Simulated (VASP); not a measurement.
# TlB (F-43m) in VASP: a series of runs

The runs below take TlB through single point, relaxation of cell and atoms, with PBE.

All numbers are computed with VASP 6.6.1; they aren't measurements. Logs are shortened: lines on timing, memory, paths and dates and some standing lists are left out, and cuts for length are marked.

## (1) The cell of the first run

The structure is cubic, space group F-43m (No. 216). Conventional cell: a = 5.472 Å, b = 5.472 Å, c = 5.472 Å, α = 90.00°, β = 90.00°, γ = 90.00°. Tl (site symmetry -43m) is surrounded by 4 B at 2.37 Å. B (site symmetry -43m) is surrounded by 4 Tl at 2.37 Å.

The cell was built by a generator and needn't be a form met in nature.

## (2) Single point, PBE (species swapped into the SiGe type (F-43m, No. 216))

File INCAR:

```
ALGO = Normal
EDIFF = 1E-6
ENCUT = 520
GGA = PE
ISIF = 2
ISMEAR = 0
LASPH = T
LCHARG = F
LREAL = F
LWAVE = F
NBANDS = 15
NELM = 100
PREC = Accurate
SIGMA = 0.1
```

File KPOINTS:

```
k-points
0
Gamma
  6 6 6
```

File POSCAR:

```
TlB
1.0
    0.0000000000      2.7357796343      2.7357796343
    2.7357796343      0.0000000000      2.7357796343
    2.7357796343      2.7357796343      0.0000000000
Tl B
1 1
Direct
    0.7500000000      0.7500000000      0.7500000000
    0.0000000000      0.0000000000      0.0000000000
```

Potentials or basis: VASP PAW PBE potentials, release 64 (Tl_d, B).

Launch:

```bash
$ cat potpaw_PBE.64/Tl_d/POTCAR potpaw_PBE.64/B/POTCAR > POTCAR
$ mpirun -np 1 vasp_std > vasp.out
```

OUTCAR:

```text
EDIFF = 1E-6
   ENCUT = 520
   GGA = PE
   ISIF = 2
   ISMEAR = 0
   LASPH = T
   LREAL = F
   NELM = 100
   PREC = Accurate

 ion  position               nearest neighbor table
   1  0.750  0.750  0.750-   2 2.37   2 2.37   2 2.37   2 2.37
   2  0.000  0.000  0.000-   1 2.37   1 2.37   1 2.37   1 2.37

  LATTYP: Found a face centered cubic cell.
 ALAT       =     5.4715592686

  Lattice vectors:

 A1 = (   0.0000000000,   2.7357796343,   2.7357796343)
 A2 = (   2.7357796343,   0.0000000000,   2.7357796343)
 A3 = (   2.7357796343,   2.7357796343,   0.0000000000)

Analysis of symmetry for initial positions (statically):
=====================================================================
 Subroutine PRICEL returns:
 Original cell was already a primitive cell.

 Routine SETGRP: Setting up the symmetry group for a
 face centered cubic supercell.

 Subroutine GETGRP returns: Found 24 space group operations
 (whereof 24 operations were pure point group operations)
 out of a pool of 48 trial point group operations.

The static configuration has the point symmetry T_d .

Analysis of symmetry for dynamics (positions and initial velocities):
=====================================================================
 Subroutine PRICEL returns:
 Original cell was already a primitive cell.

 Routine SETGRP: Setting up the symmetry group for a
 face centered cubic supercell.

 Subroutine GETGRP returns: Found 24 space group operations
 (whereof 24 operations were pure point group operations)
 out of a pool of 48 trial point group operations.

The dynamic configuration has the point symmetry T_d .

 Subroutine INISYM returns: Found 24 space group operations
 (whereof 24 operations are pure point group operations),
 and found     1 'primitive' translations

----------------------------------------------------------------------------------------

                                     Primitive cell

  volume of cell :      40.9518

  direct lattice vectors                    reciprocal lattice vectors
     0.000000000  2.735779634  2.735779634    -0.182763258  0.182763258  0.182763258
     2.735779634  0.000000000  2.735779634     0.182763258 -0.182763258  0.182763258
     2.735779634  2.735779634  0.000000000     0.182763258  0.182763258 -0.182763258

  length of vectors
     3.868976662  3.868976662  3.868976662     0.316555249  0.316555249  0.316555249

  position of ions in fractional coordinates (direct lattice)
     0.750000000  0.750000000  0.750000000
[... 79 lines left out ...]
   PSTRESS=    0.0 pullay stress
   NELECT =      16.0000    total number of electrons
   NUPDOWN=      -1.0000    fix difference up-down
   EMIN   =  10.00;   EMAX   =-10.00  energy-range for DOS
   EFERMI =   0.00;   METHOD = LEGACY
   ISMEAR =     0;   SIGMA  =   0.10  broadening in eV -4-tet -1-fermi 0-gaus
   EFERMI_NEDOS =   21; number of points for ismear=-14 and -15
   IALGO  =     38    algorithm
   IMIX   =      4    mixing-type and parameters
     AMIX     =   0.40;   BMIX     =  1.00
     AMIX_MAG =   1.60;   BMIX_MAG =  1.00
  volume/ion in A,a.u.               =      20.48       138.18
  Fermi-wavevector in a.u.,A,eV,Ry     =   1.196806  2.261635 19.488228  1.432344
  Thomas-Fermi vector in A             =   2.332737
   LORBIT       =      0    0 simple, 1 ext, 2 COOP (PROOUT), +10 PAW based schemes
   GGA     = PE    functional components
   LHFCALC =     F    Hartree Fock is set to
   AEXX    =    0.0000 exact exchange contribution
   IVDW    =     0    specifies the selected vdW correction
   LEPSILON=     F    determine dielectric tensor
   LRPA    =     F    only Hartree local field effects (RPA)
 non-spin polarized calculation
 Gauss-broadening in eV      SIGMA  =   0.10
  energy-cutoff  :      520.00
  volume of cell :       40.95
 maximum number of plane-waves:      1113
 NGX is ok and might be reduce to    30
   NGX = 15   NGY = 15   NGZ = 15

 number of electron      15.9999998 magnetization

 Free energy of the ion-electron system (eV)
  ---------------------------------------------------
  ext. energy  EPLUGINS =         0.00000000
  ---------------------------------------------------
  free energy    TOTEN  =        -5.92803596 eV

  energy without entropy =       -5.91961188  energy(sigma->0) =       -5.92382392

 E-fermi :   4.6563     XC(G=0):  -9.8598

 val. band max:        4.4197623053   @ k =   0.3333   0.3333   0.0000
 cond. band min:       4.7121184553   @ k =  -0.1667   0.1667   0.0000
 fundamental gap:      0.2923561501
 Fermi energy:         4.6562502395

 k-point     1 :       0.0000    0.0000    0.0000
  band No.  band energies     occupation
      1      -6.7396      2.00000
      2      -6.7396      2.00000
      3      -6.7396      2.00000
      4      -6.3551      2.00000
      5      -6.3551      2.00000
      6      -5.8505      2.00000
      7       7.1368      0.00000
      8       7.1368      0.00000
      9       7.1368      0.00000
     10       8.0537      0.00000
     11      11.5058      0.00000
     12      11.5058      0.00000
     13      11.5058      0.00000
     14      14.7891      0.00000
[... 257 lines left out ...]
      2      -6.5503      2.00000
      3      -6.5000      2.00000
      4      -6.3671      2.00000
      5      -6.2939      2.00000
      6      -1.1632      2.00000
      7      -0.4966      2.00000
      8       3.0340      2.00000
      9       3.3254      2.00000
     10      10.1615      0.00000
     11      10.1776      0.00000
     12      14.0291      0.00000
     13      14.1136      0.00000
     14      16.6510      0.00000
     15      19.5445      0.00000

------------------------ aborting loop because EDIFF is reached ----------------------------------------

  FORCE on cell =-STRESS in cart. coord.  units (eV):
  Direction    XX          YY          ZZ          XY          YZ          ZX
  --------------------------------------------------------------------------------------
  -------------------------------------------------------------------------------------
  Total       -0.0537678     -0.0537678     -0.0537678      0.0000000      0.0000000     -0.0000000
  in kB       -2.1035806     -2.1035806     -2.1035806      0.0000000      0.0000000     -0.0000000
  external PRESSURE =      -2.1035806 kB  Pullay stress =       0.0000000 kB

 VOLUME and BASIS-vectors are now :
 -----------------------------------------------------------------------------
  energy-cutoff  :      520.00
  volume of cell :       40.95
      direct lattice vectors                 reciprocal lattice vectors
     0.000000000  2.735779634  2.735779634    -0.182763258  0.182763258  0.182763258
     2.735779634  0.000000000  2.735779634     0.182763258 -0.182763258  0.182763258
     2.735779634  2.735779634  0.000000000     0.182763258  0.182763258 -0.182763258

 POSITION                                       TOTAL-FORCE (eV/Angst)
 -----------------------------------------------------------------------------------
      4.10367      4.10367      4.10367         0.000000      0.000000      0.000000
      0.00000      0.00000      0.00000        -0.000000     -0.000000     -0.000000
 -----------------------------------------------------------------------------------
    total drift:                               -0.000000     -0.000000     -0.000000

  FREE ENERGIE OF THE ION-ELECTRON SYSTEM (eV)
  ---------------------------------------------------
  free  energy   TOTEN  =        -5.9280359596 eV

  energy  without entropy=       -5.9196118766  energy(sigma->0) =       -5.92382392
```

OSZICAR:

```text
N       E                     dE             d eps       ncg     rms          rms(c)
DAV:   1     0.642916599676E+02    0.64292E+02   -0.83571E+03   480   0.100E+03
DAV:   2    -0.519559308147E+01   -0.69487E+02   -0.66733E+02   592   0.214E+02
DAV:   3    -0.635708649325E+01   -0.11615E+01   -0.11585E+01   585   0.249E+01
DAV:   4    -0.636315183505E+01   -0.60653E-02   -0.60651E-02   599   0.204E+00
DAV:   5    -0.636324791558E+01   -0.96081E-04   -0.96080E-04   578   0.248E-01    0.677E+00
DAV:   6    -0.594269837765E+01    0.42055E+00   -0.61716E-01   494   0.799E+00    0.460E+00
DAV:   7    -0.592879704503E+01    0.13901E-01   -0.14969E-01   494   0.266E+00    0.210E+00
DAV:   8    -0.592799326108E+01    0.80378E-03   -0.85374E-03   522   0.850E-01    0.146E-01
DAV:   9    -0.592798994268E+01    0.33184E-05   -0.83769E-04   557   0.288E-01    0.320E-02
DAV:  10    -0.592802500605E+01   -0.35063E-04   -0.66158E-05   557   0.598E-02    0.161E-02
DAV:  11    -0.592803740730E+01   -0.12401E-04   -0.30051E-05   515   0.449E-02    0.638E-03
DAV:  12    -0.592803583592E+01    0.15714E-05   -0.32616E-06   550   0.172E-02    0.177E-03
DAV:  13    -0.592803595962E+01   -0.12369E-06   -0.33256E-07   247   0.385E-03
   1 F= -.59280360E+01 E0= -.59238239E+01  d E =-.842408E-02
```

Wall time 8.3 s (1 thread of AMD EPYC 9R45 (Zen 5), shared host); peak memory 0.13 GiB.

Results:

```
Free energy            : -5.9280 eV
Pressure               : -0.2 GPa
Band gap on the k mesh : none (metal or under the smearing width)
```

## (3) Relaxation of cell and atoms, PBE (species swapped into the SiGe type (F-43m, No. 216))

File INCAR:

```
SYSTEM = TlB
PREC = Accurate
ENCUT = 600
EDIFF = 1E-7
ISMEAR = 0
SIGMA = 0.1
LREAL = .FALSE.
LASPH = .TRUE.
NELM = 100
ALGO = Normal
ISIF = 3
LWAVE = .FALSE.
LCHARG = .FALSE.
GGA = PE
IBRION = 2
NSW = 90
EDIFFG = -0.04
```

File KPOINTS:

```
regular mesh
0
G
  6 6 6
  0 0 0
```

File POSCAR:

```
TlB
1.0
    0.0000000000      2.9122838200      2.9122838200
    2.9122838200      0.0000000000      2.9122838200
    2.9122838200      2.9122838200      0.0000000000
Tl B
1 1
Direct
    0.7500000000      0.7500000000      0.7500000000
    0.0000000000      0.0000000000      0.0000000000
```

Potentials or basis: VASP PAW PBE potentials, release 64 (Tl_d, B).

Launch:

```bash
$ cat potpaw_PBE.64/Tl_d/POTCAR potpaw_PBE.64/B/POTCAR > POTCAR
$ mpirun -np 1 vasp_std > vasp.out
```

Run time: 27 s. Hardware: 1 thread of AMD EPYC 9R45 (Zen 5), shared host; peak memory 0.18 GiB.

Results (log left out):

- Free energy: -5.9294 eV
- Relaxed volume: 20.45 Å³/atom
- Relaxed cell: a = 3.867 Å, b = 3.867 Å, c = 3.867 Å, α = 60.00°, β = 60.00°, γ = 60.00°
- Space group after relaxing (to 0.05 Å): F-43m (No. 216)
- Energy gained by relaxing: 99.3 meV/atom
- Ionic steps: 3
- Pressure after relaxing: -0.1 GPa
- Band gap on the k mesh: none (metal or under the smearing width)

Step by step:
| step | energy change (eV) | largest force (eV/Å) | pressure (GPa) | volume (Å³) |
| --- | --- | --- | --- | --- |
| 1 | 0.0000 | 0.0000 | -5.63 | 49.40 |
| 2 | -0.1721 | 0.0000 | -3.00 | 43.45 |
| 3 | -0.1987 | 0.0000 | -0.06 | 40.89 |

Final structure:
```cif
data_structure
_symmetry_space_group_name_H-M 'P 1'
_symmetry_Int_Tables_number 1
_cell_length_a 3.8672
_cell_length_b 3.8672
_cell_length_c 3.8672
_cell_angle_alpha 60.000
_cell_angle_beta 60.000
_cell_angle_gamma 60.000
_cell_volume 40.89
loop_
_atom_site_label
_atom_site_type_symbol
_atom_site_fract_x
_atom_site_fract_y
_atom_site_fract_z
_atom_site_occupancy
Tl1 Tl 0.75000 0.75000 0.75000 1
B1 B 0.00000 0.00000 0.00000 1
```

Levels at points of the mesh, in eV from the Fermi level:
| k point | band 6 | band 7 | band 8 | band 9 | band 10 | band 11 |
| --- | --- | --- | --- | --- | --- | --- |
| (0.00, 0.00, 0.00) | -10.52 | 2.48 | 2.48 | 2.48 | 3.41 | 6.86 |
| (0.50, 0.00, 0.00) | -7.41 | -5.11 | 1.04 | 1.04 | 3.81 | 7.78 |
| (0.50, 0.50, 0.00) | -5.85 | -5.47 | -0.87 | -0.87 | 4.03 | 4.22 |

Caveat: the volume moved by over 15 % at a fixed basis, so the end points are rough.

## (4) Single point, PBE (species swapped into the SiGe type (F-43m, No. 216))

File INCAR:

```
PREC = Accurate
ENCUT = 520
EDIFF = 1E-6
ISMEAR = 0
SIGMA = 0.1
LREAL = F
LASPH = T
NELM = 60
ALGO = Normal
ISIF = 2
LWAVE = F
LCHARG = T
GGA = PE
LELF = T
LVHAR = T
NBANDS = 15
```

File KPOINTS:

```
regular mesh
0
Gamma
  6 6 6
```

POSCAR is that of step 3.

Launch:

```bash
$ cat potpaw_PBE.64/Tl_d/POTCAR potpaw_PBE.64/B/POTCAR > POTCAR
$ mpirun -np 1 vasp_std > vasp.out
```

It took 8.4 s on 1 thread of AMD EPYC 9R45 (Zen 5), shared host; peak memory 0.14 GiB.

The run converged. Its results:

```yaml
Free_energy: -5.7304 eV
Pressure: -5.7 GPa
Band_gap_on_the_k_mesh: none (metal or under the smearing width)
```

Levels at points of the mesh, in eV from the Fermi level:
```csv
k point,band 5,band 6,band 7,band 8,band 9,band 10,band 11,band 12
"(0.00, 0.00, 0.00)",-10.72,-9.30,2.06,2.11,2.11,2.11,6.16,6.16
"(0.50, 0.00, 0.00)",-10.69,-6.92,-4.43,0.99,0.99,2.78,7.00,7.00
"(0.50, 0.50, 0.00)",-10.66,-5.45,-5.16,-0.51,-0.51,3.62,3.64,9.09
```
